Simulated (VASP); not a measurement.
# ThP (Cmcm) in VASP: single point with PBE

Aim: the single point of ThP with PBE.

Everything below comes from runs of VASP 6.6.1. Logs are shortened: lines on timing, memory, paths and dates and some standing lists are left out, and cuts for length are marked.

**1. The cell of the first run**

It takes space group Cmcm (No. 63, orthorhombic). Conventional cell: a = 3.843 Å, b = 11.359 Å, c = 4.416 Å, α = 90.00°, β = 90.00°, γ = 90.00°. Within 4.1 Å of Th (site symmetry m2m) lie 7 P at 2.93 to 3.36 Å and 8 Th at 3.66 to 4.02 Å. Within 3.9 Å of P (site symmetry m2m) lie 7 Th at 2.93 to 3.36 Å and 4 P at 3.39 to 3.84 Å.

**2. Single point, PBE**

The input, POSCAR:

```
ThP
1.0
    1.9215744072     -5.6792979299      0.0000000000
    1.9215744072      5.6792979299      0.0000000000
    0.0000000000      0.0000000000      4.4158076555
Th P
2 2
Direct
    0.8712750065      0.1287249935      0.2500000000
    0.1287249935      0.8712750065      0.7500000000
    0.6134144747      0.3865855253      0.2500000000
    0.3865855253      0.6134144747      0.7500000000
```

The input, INCAR.step1:

```
PREC     = Accurate       # precision mode
ENCUT    = 520            # plane-wave cutoff, eV
EDIFF    = 1E-6           # SCF threshold, eV
ISMEAR   = 0              # smearing method
SIGMA    = 0.05           # smearing width, eV
LREAL    = F              # projectors in reciprocal space
LASPH    = T              # aspherical terms in the spheres
NELM     = 100            # most SCF steps
ALGO     = Normal         # electronic algorithm
ISIF     = 2              # what is computed and relaxed
LWAVE    = F              # write WAVECAR
LCHARG   = T              # write CHGCAR
LMAXMIX  = 6              # l up to which the mixer works
GGA      = PE             # functional
NBANDS   = 25             # bands
```

The input, KPOINTS.step1:

```
regular mesh
0
Gamma
  10 10 8
```

The input, INCAR.step2:

```
PREC     = Accurate       # precision mode
ENCUT    = 520            # plane-wave cutoff, eV
EDIFF    = 1E-6           # SCF threshold, eV
ISMEAR   = -5             # smearing method
SIGMA    = 0.05           # smearing width, eV
LREAL    = F              # projectors in reciprocal space
LASPH    = T              # aspherical terms in the spheres
NELM     = 100            # most SCF steps
ALGO     = Normal         # electronic algorithm
ISIF     = 2              # what is computed and relaxed
LWAVE    = F              # write WAVECAR
LCHARG   = F              # write CHGCAR
LMAXMIX  = 6              # l up to which the mixer works
GGA      = PE             # functional
LORBIT   = 10             # projections on sites
NBANDS   = 25             # bands
NEDOS    = 1001           # points of the DOS
ICHARG   = 11             # starting density
```

The input, KPOINTS.step2:

```
regular mesh
0
Gamma
  15 15 12
```

Potentials or basis: VASP PAW PBE potentials, release 64 (Th, P).

Started as:

```console
> cat potpaw_PBE.64/Th/POTCAR potpaw_PBE.64/P/POTCAR > POTCAR
> cp INCAR.step1 INCAR
> cp KPOINTS.step1 KPOINTS
> mpirun -np 1 vasp_std > vasp.out
> cp INCAR.step2 INCAR
> cp KPOINTS.step2 KPOINTS
> mpirun -np 1 vasp_std > vasp.out
```

OUTCAR:

```text
PREC = Accurate
   ENCUT = 520
   EDIFF = 1E-6
   ISMEAR = -5
   LREAL = F
   LASPH = T
   NELM = 100
   ISIF = 2
   GGA = PE
   LORBIT = 10
   ICHARG = 11

 ion  position               nearest neighbor table
   1  0.871  0.129  0.250-   3 2.93   4 2.93   4 2.93   4 2.93   4 2.93   3 3.36   3 3.36   2 3.66
                             2 3.66
   2  0.129  0.871  0.750-   4 2.93   3 2.93   3 2.93   3 2.93   3 2.93   4 3.36   4 3.36   1 3.66
                             1 3.66
   3  0.613  0.387  0.250-   1 2.93   2 2.93   2 2.93   2 2.93   2 2.93   1 3.36   1 3.36
   4  0.387  0.613  0.750-   2 2.93   1 2.93   1 2.93   1 2.93   1 2.93   2 3.36   2 3.36

  LATTYP: Found a base centered orthorhombic cell.
 ALAT       =     3.8431488144
 B/A-ratio  =     2.9555441146
 C/A-ratio  =     1.1490077196

  Lattice vectors:

 A1 = (   1.9215744072,  -5.6792979299,   0.0000000000)
 A2 = (   1.9215744072,   5.6792979299,   0.0000000000)
 A3 = (   0.0000000000,   0.0000000000,   4.4158076555)

Analysis of symmetry for initial positions (statically):
=====================================================================
 Subroutine PRICEL returns:
 Original cell was already a primitive cell.

 Routine SETGRP: Setting up the symmetry group for a
 base centered orthorhombic supercell.

 Subroutine GETGRP returns: Found  8 space group operations
 (whereof  4 operations were pure point group operations)
 out of a pool of  8 trial point group operations.

The static configuration has the point symmetry C_2h.
 The point group associated with its full space group is D_2h.

Analysis of symmetry for dynamics (positions and initial velocities):
=====================================================================
 Subroutine PRICEL returns:
 Original cell was already a primitive cell.

 Routine SETGRP: Setting up the symmetry group for a
 base centered orthorhombic supercell.

 Subroutine GETGRP returns: Found  8 space group operations
 (whereof  4 operations were pure point group operations)
 out of a pool of  8 trial point group operations.

The dynamic configuration has the point symmetry C_2h.
 The point group associated with its full space group is D_2h.

 Subroutine INISYM returns: Found  8 space group operations
 (whereof  4 operations are pure point group operations),
 and found     1 'primitive' translations

----------------------------------------------------------------------------------------

                                     Primitive cell

  volume of cell :      96.3811

  direct lattice vectors                    reciprocal lattice vectors
     1.921574407 -5.679297930  0.000000000     0.260203299 -0.088039051  0.000000000
     1.921574407  5.679297930  0.000000000     0.260203299  0.088039051  0.000000000
     0.000000000  0.000000000  4.415807656     0.000000000  0.000000000  0.226459139

  length of vectors
     5.995571130  5.995571130  4.415807656     0.274693705  0.274693705  0.226459139

  position of ions in fractional coordinates (direct lattice)
     0.871275006  0.128724994  0.250000000
     0.128724994  0.871275006  0.750000000
     0.613414475  0.386585525  0.250000000
     0.386585525  0.613414475  0.750000000

  ion indices of the primitive-cell ions
   primitive index   ion index
                 1           1
                 2           2
                 3           3
                 4           4

----------------------------------------------------------------------------------------

 KPOINTS: regular mesh

Automatic generation of k-mesh.
 Grid dimensions read from file:
 generate k-points for:   15   15   12

 Generating k-lattice:

  Cartesian coordinates                     Fractional coordinates (reciprocal lattice)
     0.017346887 -0.005869270  0.000000000     0.066666667 -0.000000000  0.000000000
     0.017346887  0.005869270  0.000000000    -0.000000000  0.066666667  0.000000000
     0.000000000  0.000000000  0.018871595     0.000000000  0.000000000  0.083333333

  Length of vectors
     0.018312914  0.018312914  0.018871595

  Shift w.r.t. Gamma in fractional coordinates (k-lattice)
     0.000000000  0.000000000  0.000000000

 TETIRR: Found   4050 inequivalent tetrahedra from    16200

 Subroutine IBZKPT returns following result:
 ===========================================

 Found    448 irreducible k-points:

 Following reciprocal coordinates:
            Coordinates               Weight
  0.000000  0.000000  0.000000      1.000000
  0.066667 -0.000000  0.000000      4.000000
  0.133333  0.000000  0.000000      4.000000
  0.200000 -0.000000  0.000000      4.000000
  0.266667  0.000000  0.000000      4.000000
  0.333333  0.000000  0.000000      4.000000
[... 16 lines left out ...]
  0.133333  0.133333  0.000000      2.000000
  0.200000  0.133333  0.000000      4.000000
 [... further k-points ...]
   k-points           NKPTS =    448   k-points in BZ     NKDIM =    448   number of bands    NBANDS=     25
   number of dos      NEDOS =   1001   number of ions     NIONS =      4
   total plane-waves  NPLWV =  82944
   dimension x,y,z NGX =    48 NGY =   48 NGZ =   36
   dimension x,y,z NGXF=    96 NGYF=   96 NGZF=   72
   ions per type =               2   2
   NGX,Y,Z   is equivalent  to a cutoff of  13.31, 13.31, 13.55 a.u.
   NGXF,Y,Z  is equivalent  to a cutoff of  26.62, 26.62, 27.11 a.u.
 SYSTEM =  unknown system
   PREC   = accura    normal or accurate (medium, high low for compatibility)
   ISTART =      0    job   : 0-new  1-cont  2-samecut
   ICHARG =     11    charge: 1-file 2-atom 10-const
   ISPIN  =      1    spin polarized calculation?
   LNONCOLLINEAR =      F non collinear calculations
   LSORBIT =      F    spin-orbit coupling
   LASPH  =      T    aspherical Exc in radial PAW
   ENCUT  =  520.0 eV  38.22 Ry    6.18 a.u.  11.15 11.15  8.21*2*pi/ulx,y,z
   NELM   =    100;   NELMIN=  2; NELMDL=  0     # of ELM steps
   EDIFF  = 0.1E-05   stopping-criterion for ELM
   LREAL  =      F    real-space projection
   EDIFFG = 0.1E-04   stopping-criterion for IOM
   NSW    =      0    number of steps for IOM
   IBRION =     -1    ionic relax: 0-MD 1-quasi-New 2-CG
   NFREE  =      0    steps in history (QN), initial steepest desc. (CG)
   ISIF   =      2    stress and relaxation
   ISYM   =      2    0-nonsym 1-usesym 2-fastsym
   POTIM  = 0.5000    time-step for ionic-motion
   TEBEG  =    0.0;   TEEND  =   0.0 temperature during run
   PSTRESS=    0.0 pullay stress
   NELECT =      34.0000    total number of electrons
   NUPDOWN=      -1.0000    fix difference up-down
   EMIN   =  10.00;   EMAX   =-10.00  energy-range for DOS
   EFERMI =   0.00;   METHOD = LEGACY
   ISMEAR =    -5;   SIGMA  =   0.05  broadening in eV -4-tet -1-fermi 0-gaus
   EFERMI_NEDOS =   21; number of points for ismear=-14 and -15
   IALGO  =     38    algorithm
   IMIX   =      4    mixing-type and parameters
     AMIX     =   0.40;   BMIX     =  1.00
     AMIX_MAG =   1.60;   BMIX_MAG =  1.00
  volume/ion in A,a.u.               =      24.10       162.60
  Fermi-wavevector in a.u.,A,eV,Ry     =   1.156744  2.185929 18.205356  1.338056
  Thomas-Fermi vector in A             =   2.293361
   LORBIT       =     10    0 simple, 1 ext, 2 COOP (PROOUT), +10 PAW based schemes
   GGA     = PE    functional components
   LHFCALC =     F    Hartree Fock is set to
   AEXX    =    0.0000 exact exchange contribution
   IVDW    =     0    specifies the selected vdW correction
   LEPSILON=     F    determine dielectric tensor
   LRPA    =     F    only Hartree local field effects (RPA)
 non-spin polarized calculation
 Fermi weights with tetrahedron method with Bloechl corrections
  energy-cutoff  :      520.00
  volume of cell :       96.38
 maximum number of plane-waves:      2621
 NGX is ok and might be reduce to    48

 number of electron      34.0000001 magnetization

 Free energy of the ion-electron system (eV)
  ---------------------------------------------------
  ext. energy  EPLUGINS =         0.00000000
  ---------------------------------------------------
  free energy    TOTEN  =       -30.84083335 eV

  energy without entropy =      -30.84083335  energy(sigma->0) =      -30.84083335

 E-fermi :   7.9513     XC(G=0): -10.8253

 val. band max:        7.9808454350   @ k =   0.1333   0.0667   0.2500
 cond. band min:       7.8909932891   @ k =   0.2000   0.1333   0.5000
 fundamental gap:     -0.0898521459
 Fermi energy:         7.9513170813

 k-point     1 :       0.0000    0.0000    0.0000
  band No.  band energies     occupation
      1     -31.7200      2.00000
      2     -31.6242      2.00000
      3     -10.2920      2.00000
      4      -9.9410      2.00000
      5      -9.3851      2.00000
      6      -9.3483      2.00000
[... 17 lines left out ...]
     24       9.8192      0.00000
     25       9.9548      0.00000

 k-point     2 :       0.0667   -0.0000    0.0000
  band No.  band energies     occupation
      1     -31.7179      2.00000
      2     -31.6235      2.00000
      3     -10.2826      2.00000
      4      -9.9314      2.00000
      5      -9.4092      2.00000
      6      -9.3839      2.00000
[... 17 lines left out ...]
     24       9.8229      0.00000
     25       9.9639      0.00000

 k-point     3 :       0.1333    0.0000    0.0000
  band No.  band energies     occupation
      1     -31.7119      2.00000
      2     -31.6214      2.00000
      3     -10.2569      2.00000
      4      -9.9038      2.00000
      5      -9.5603      2.00000
      6      -9.4737      2.00000
[... 552 lines left out ...]
 k-point    23 :       0.1333    0.1333    0.0000
  band No.  band energies     occupation
      1     -31.6953      2.00000
      2     -31.6125      2.00000
      3     -10.2270      2.00000
      4      -9.8691      2.00000
      5      -9.8413      2.00000
      6      -9.8282      2.00000
[... 17 lines left out ...]
     24      10.1353      0.00000
     25      10.2516      0.00000

 k-point    24 :       0.2000    0.1333    0.0000
  band No.  band energies     occupation
      1     -31.6853      2.00000
      2     -31.6093      2.00000
      3     -10.2772      2.00000
      4     -10.0115      2.00000
      5      -9.9312      2.00000
      6      -9.7800      2.00000
[... 17 lines left out ...]
     24      10.0992      0.00000
     25      10.4179      0.00000

 [... further k-points ...]

------------------------ aborting loop because EDIFF is reached ----------------------------------------

  FORCE on cell =-STRESS in cart. coord.  units (eV):
  Direction    XX          YY          ZZ          XY          YZ          ZX
  --------------------------------------------------------------------------------------
  -------------------------------------------------------------------------------------
  Total       -0.1577607      0.0371524     -0.1193288      0.0000000      0.0000000      0.0000000
  in kB       -2.6225110      0.6175971     -1.9836445      0.0000000      0.0000000      0.0000000
  external PRESSURE =      -1.3295195 kB  Pullay stress =       0.0000000 kB

 VOLUME and BASIS-vectors are now :
 -----------------------------------------------------------------------------
  energy-cutoff  :      520.00
  volume of cell :       96.38
      direct lattice vectors                 reciprocal lattice vectors
     1.921574407 -5.679297930  0.000000000     0.260203299 -0.088039051  0.000000000
     1.921574407  5.679297930  0.000000000     0.260203299  0.088039051  0.000000000
     0.000000000  0.000000000  4.415807656     0.000000000  0.000000000  0.226459139

 POSITION                                       TOTAL-FORCE (eV/Angst)
 -----------------------------------------------------------------------------------
      1.92157     -4.21716      1.10395         0.000000     -0.006976     -0.000000
      1.92157      4.21716      3.31186         0.000000      0.006976      0.000000
      1.92157     -1.28823      1.10395         0.000000      0.032539      0.000000
      1.92157      1.28823      3.31186         0.000000     -0.032539     -0.000000
 -----------------------------------------------------------------------------------
    total drift:                               -0.000000     -0.000000     -0.000000

  FREE ENERGIE OF THE ION-ELECTRON SYSTEM (eV)
  ---------------------------------------------------
  free  energy   TOTEN  =       -30.8408333549 eV

  energy  without entropy=      -30.8408333549  energy(sigma->0) =      -30.84083335

 total charge

# of ion       s       p       d       f       tot
--------------------------------------------------
    1        2.117   5.800   1.064   0.385   9.366
    2        2.117   5.800   1.064   0.385   9.366
    3        1.036   1.502   0.000   0.000   2.538
    4        1.036   1.502   0.000   0.000   2.538
--------------------------------------------------
tot          6.306  14.605   2.128   0.769  23.808
```

Run time: 15 min. Hardware: 1 thread of Intel Xeon 6975P-C (Granite Rapids), shared host; peak memory 1.1 GiB.

Results:

- Valence electrons inside the program's atomic spheres: Th 9.37; P 2.54

Caveat: spin-orbit coupling is left out, which moves the levels of the heavy elements.
